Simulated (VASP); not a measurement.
Level of theory: PBE GGA, VASP's PBE PAW potentials (set 64) (plane waves; VASP 6.6.1).

Input for VASP

**KPOINTS**
```
Regular mesh
0
gamma
  6 6 3
0 0 0
```

**INCAR**
```
NSW=30
LREAL=.FALSE.   ! projection in real space or not
SYSTEM=PbI2
GGA=PE   ! PBE
PREC=Accurate
ISIF=4
LCHARG=.FALSE.
LMAXMIX=4   ! l cut-off of mixed one-centre charges
ENCUT=520
ISMEAR=0
NELM=100   ! most electronic steps
EDIFFG=-0.01   ! ionic stop
SIGMA=0.05
IBRION=2
ALGO=Normal   ! blocked Davidson
LWAVE=.FALSE.
LASPH=.TRUE.
EDIFF=1E-7   ! SCF stop (eV)
```

POSCAR:
```
PbI2
1.0
  2.3373643236  -4.0484339347   0.0000000000
  2.3373643236   4.0484339347   0.0000000000
  0.0000000000   0.0000000000   7.5728571823
Pb I
1 2
Cartesian
  2.3373643236  -4.0484339347   0.0000000000
  2.3373643236   1.3494806772   1.8609224921
  2.3373643236  -1.3494806772   5.7119346902
```

POTCAR, in this order: Pb_d I (PBE.64 set). Program: vasp_std.

Output of the run:

**OSZICAR**
```
       N       E                     dE             d eps       ncg     rms          rms(c)
DAV:   1     0.232545408389E+03    0.23255E+03   -0.11566E+04   612   0.133E+03
DAV:   2     0.129338550845E+02   -0.21961E+03   -0.21454E+03   714   0.321E+02
DAV:   3    -0.807993874755E+01   -0.21014E+02   -0.20855E+02   758   0.108E+02
DAV:   4    -0.884071531491E+01   -0.76078E+00   -0.75976E+00   842   0.265E+01
DAV:   5    -0.884962822473E+01   -0.89129E-02   -0.89107E-02   758   0.238E+00    0.316E+00
DAV:   6    -0.862404914904E+01    0.22558E+00   -0.56770E-01   760   0.522E+00    0.214E+00
DAV:   7    -0.861660256011E+01    0.74466E-02   -0.21403E-01   736   0.236E+00    0.110E+00
DAV:   8    -0.861977490742E+01   -0.31723E-02   -0.27179E-02   642   0.157E+00    0.227E-01
DAV:   9    -0.861970210577E+01    0.72802E-04   -0.43663E-03   672   0.534E-01    0.981E-02
DAV:  10    -0.861985845359E+01   -0.15635E-03   -0.51806E-04   648   0.184E-01    0.325E-02
DAV:  11    -0.861988643835E+01   -0.27985E-04   -0.70232E-05   692   0.510E-02    0.144E-02
DAV:  12    -0.861988731052E+01   -0.87217E-06   -0.13853E-05   728   0.218E-02    0.546E-03
DAV:  13    -0.861988747534E+01   -0.16483E-06   -0.12188E-06   664   0.627E-03    0.288E-03
DAV:  14    -0.861988743878E+01    0.36564E-07   -0.39320E-07   542   0.397E-03
   1 F= -.86198874E+01 E0= -.86198874E+01  d E =-.861989E+01
       N       E                     dE             d eps       ncg     rms          rms(c)
DAV:   1    -0.861993455704E+01   -0.47082E-04   -0.23923E-03   612   0.314E-01    0.269E-02
DAV:   2    -0.861992977770E+01    0.47793E-05   -0.10226E-04   682   0.991E-02    0.134E-02
DAV:   3    -0.861992433523E+01    0.54425E-05   -0.73863E-06   730   0.305E-02    0.778E-03
DAV:   4    -0.861992287472E+01    0.14605E-05   -0.34667E-06   866   0.228E-02    0.158E-03
DAV:   5    -0.861992295365E+01   -0.78928E-07   -0.53689E-07   686   0.589E-03
   2 F= -.86199230E+01 E0= -.86199230E+01  d E =-.355149E-04
       N       E                     dE             d eps       ncg     rms          rms(c)
DAV:   1    -0.862011130166E+01   -0.18843E-03   -0.21453E-02   612   0.940E-01    0.807E-02
DAV:   2    -0.862006887357E+01    0.42428E-04   -0.91898E-04   678   0.290E-01    0.401E-02
DAV:   3    -0.862001910015E+01    0.49773E-04   -0.66137E-05   754   0.925E-02    0.231E-02
DAV:   4    -0.862000481400E+01    0.14286E-04   -0.31308E-05   864   0.708E-02    0.488E-03
DAV:   5    -0.862000539708E+01   -0.58308E-06   -0.50083E-06   770   0.178E-02    0.422E-03
DAV:   6    -0.862000545602E+01   -0.58948E-07   -0.15453E-07   394   0.336E-03
   3 F= -.86200055E+01 E0= -.86200055E+01  d E =-.118017E-03
```

OUTCAR:
```
------------------------ aborting loop because EDIFF is reached ----------------------------------------
  FORCE on cell =-STRESS in cart. coord.  units (eV):
  Direction    XX          YY          ZZ          XY          YZ          ZX
  --------------------------------------------------------------------------------------
  Total        0.0214153      0.0214153      0.0449876     -0.0000000      0.0000000      0.0000000
  in kB        0.2394037      0.2394037      0.5029217     -0.0000000      0.0000000      0.0000000
  external PRESSURE =       0.3272430 kB  Pullay stress =       0.0000000 kB
  volume of cell :      143.32
      direct lattice vectors                 reciprocal lattice vectors
     2.335868165 -4.045842511 -0.000000000     0.214053176 -0.123583654  0.000000000
     2.335868165  4.045842511 -0.000000000     0.214053176  0.123583654 -0.000000000
    -0.000000000  0.000000000  7.582561349     0.000000000  0.000000000  0.131881557
  FREE ENERGIE OF THE ION-ELECTRON SYSTEM (eV)
  ---------------------------------------------------
  free  energy   TOTEN  =        -8.6200054560 eV

  energy  without entropy=       -8.6200054560  energy(sigma->0) =       -8.62000546

 reached required accuracy - stopping structural energy minimisation
```
(Selected blocks of OUTCAR.)

CONTCAR:
```
PbI2
   1.00000000000000
     2.3358681646641979   -4.0458425109953717   -0.0000000000000000
     2.3358681646641979    4.0458425109953717   -0.0000000000000000
    -0.0000000000000000    0.0000000000000000    7.5825613491345800
  Pb              I
     1     2
Direct
     0.0000000000000000    0.0000000000000000    0.0000000000000000
     0.3333330000000032    0.6666669999999968    0.2453100717811438
     0.6666669999999968    0.3333330000000032    0.7546899282188562
```

Without a dispersion term in the relaxation, distances and binding between the weakly bound layers, chains or molecules are unreliable, and so is what depends on them.

The compound is PbI2 in the 1T layered structure. This run relaxes it. Symmetry was kept, so distortions that lower it aren't found.
